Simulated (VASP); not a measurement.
Calculation: PBE GGA, VASP's PBE PAW potentials (set 64) (plane waves; VASP).

The input files of a VASP run:

### POSCAR
```
Sb
4.5961820
  0.8782265367  -0.4782447692   0.0000000000
  0.8782265367   0.4782447692   0.0000000000
  0.6177945086   0.0000000000   0.7863394008
Sb
2
Cart
  0.5543868104   0.0000000000   0.1836102501
  1.8198607716  -0.0000000000   0.6027291507
```

### KPOINTS
```
Automatic mesh
0
Gamma
9 9 9
0 0 0
```

INCAR:
```
LCHARG  =  .False.
PREC  =  Accurate
SYSTEM  =  Sb
EDIFF  =  1E-6   # SCF stop (eV)
ISIF  =  2   # forces and stress, cell fixed
NELM  =  100   # most electronic steps
ALGO  =  Normal   # blocked Davidson
LASPH  =  .True.
LWAVE  =  .False.
SIGMA  =  0.1   # width (eV)
LREAL  =  .False.   # projection in real space or not
GGA  =  PE   # PBE
ISMEAR  =  1   # Methfessel-Paxton
LMAXMIX  =  4   # l cut-off of mixed one-centre charges
ENCUT  =  800
```

POTCAR, in this order: Sb (PBE.64 set). Program: vasp_std.

The run wrote:

**OSZICAR**
```
       N       E                     dE             d eps       ncg     rms          rms(c)
DAV:   1     0.508675898409E+02    0.50868E+02   -0.46620E+03  1530   0.123E+03
DAV:   2    -0.584910801752E+01   -0.56717E+02   -0.55881E+02  2176   0.142E+02
DAV:   3    -0.825102115299E+01   -0.24019E+01   -0.22810E+01  1853   0.350E+01
DAV:   4    -0.827906136014E+01   -0.28040E-01   -0.27987E-01  1826   0.410E+00
DAV:   5    -0.827931635900E+01   -0.25500E-03   -0.25499E-03  1803   0.421E-01    0.274E+00
DAV:   6    -0.827985993625E+01   -0.54358E-03   -0.22386E-03  1680   0.436E-01    0.165E+00
DAV:   7    -0.828010440388E+01   -0.24447E-03   -0.56327E-03  1574   0.671E-01    0.895E-02
DAV:   8    -0.828022974812E+01   -0.12534E-03   -0.17168E-04  1781   0.102E-01    0.229E-02
DAV:   9    -0.828025931376E+01   -0.29566E-04   -0.44215E-05  1583   0.514E-02    0.452E-03
DAV:  10    -0.828025996694E+01   -0.65318E-06   -0.45575E-06  1830   0.140E-02
   1 F= -.82802600E+01 E0= -.82803649E+01  d E =0.314768E-03
```

### OUTCAR
```
------------------------ aborting loop because EDIFF is reached ----------------------------------------
  FORCE on cell =-STRESS in cart. coord.  units (eV):
  Direction    XX          YY          ZZ          XY          YZ          ZX
  --------------------------------------------------------------------------------------
  Total       -0.1817134     -0.2283031     -0.2231927      0.0000000      0.0000000      0.0154304
  in kB       -4.5395117     -5.7034005     -5.5757347      0.0000000      0.0000000      0.3854765
  external PRESSURE =      -5.2728823 kB  Pullay stress =       0.0000000 kB
  volume of cell :       64.13
      direct lattice vectors                 reciprocal lattice vectors
     4.036489000 -2.198100000  0.000000000     0.123870027 -0.227469178 -0.097319583
     4.036489000  2.198100000  0.000000000     0.123870027  0.227469178 -0.097319583
     2.839496000  0.000000000  3.614159000     0.000000000  0.000000000  0.276689542
 POSITION                                       TOTAL-FORCE (eV/Angst)
 -----------------------------------------------------------------------------------
      2.54806      0.00000      0.84391        -0.077190      0.000000     -0.025565
      8.36441      0.00000      2.77025         0.077190      0.000000      0.025565
 -----------------------------------------------------------------------------------
    total drift:                                0.000000     -0.000000     -0.000000
  FREE ENERGIE OF THE ION-ELECTRON SYSTEM (eV)
  ---------------------------------------------------
  free  energy   TOTEN  =        -8.2802599669 eV

  energy  without entropy=       -8.2805747354  energy(sigma->0) =       -8.28036489
```
(Selected blocks of OUTCAR.)

### OUTCAR
```
 val. band max:        6.3812444727   @ k =   0.3333   0.2222   0.2222

 cond. band min:       6.5672373865   @ k =   0.4444  -0.0000   0.0000


 Fermi energy:         6.4553737230

 k-point     1 :       0.0000    0.0000    0.0000
  band No.  band energies     occupation
      1      -5.7153      2.00000
      2       1.4532      2.00000
      3       4.6427      2.00000
      4       4.8618      2.00000
      5       4.8618      2.00000
      6       8.5781      0.00000
      7       9.1450      0.00000
      8       9.1450      0.00000
      9      11.6854      0.00000

 k-point     2 :       0.1111    0.0000    0.0000
  band No.  band energies     occupation
      1      -5.5875      2.00000
      2       0.9698      2.00000
      3       4.6774      2.00000
      4       4.8334      2.00000
      5       5.0202      2.00000
      6       8.4890      0.00000
      7       8.7972      0.00000
      8       8.8486      0.00000
      9      11.2433      0.00000

 k-point     3 :       0.2222   -0.0000    0.0000
  band No.  band energies     occupation
      1      -5.2076      2.00000
      2      -0.1156      2.00000
      3       4.6859      2.00000
      4       4.7775      2.00000
      5       5.3687      2.00000
      6       7.9336     -0.00000
      7       8.1023     -0.00000
      8       8.1794     -0.00000
      9      11.3493      0.00000

 k-point     4 :       0.3333    0.0000    0.0000
  band No.  band energies     occupation
      1      -4.5886      2.00000
      2      -1.3616      2.00000
      3       4.7427      2.00000
      4       4.7436      2.00000
      5       5.7025      2.00000
      6       7.2043     -0.00000
      7       7.3410     -0.00000
      8       7.5375     -0.00000
      9      12.2029      0.00000

 k-point     5 :       0.4444   -0.0000    0.0000
  band No.  band energies     occupation
      1      -3.7898      2.00000
      2      -2.5110      2.00000
      3       4.7387      2.00000
...
```

Unless said otherwise, spin-orbit coupling is left out, though it shifts the bands of the heavy elements here.

The compound is Sb in the a7 structure. It is a semimetal: the gap between the printed band edges is an artefact of the 9×9×9 mesh, which misses the L and T points, near which the electron and hole pockets lie. The cell was not relaxed at this level. The run is one of a series of settings (ENCUT = 800 against the base run), some of them coarse on purpose.
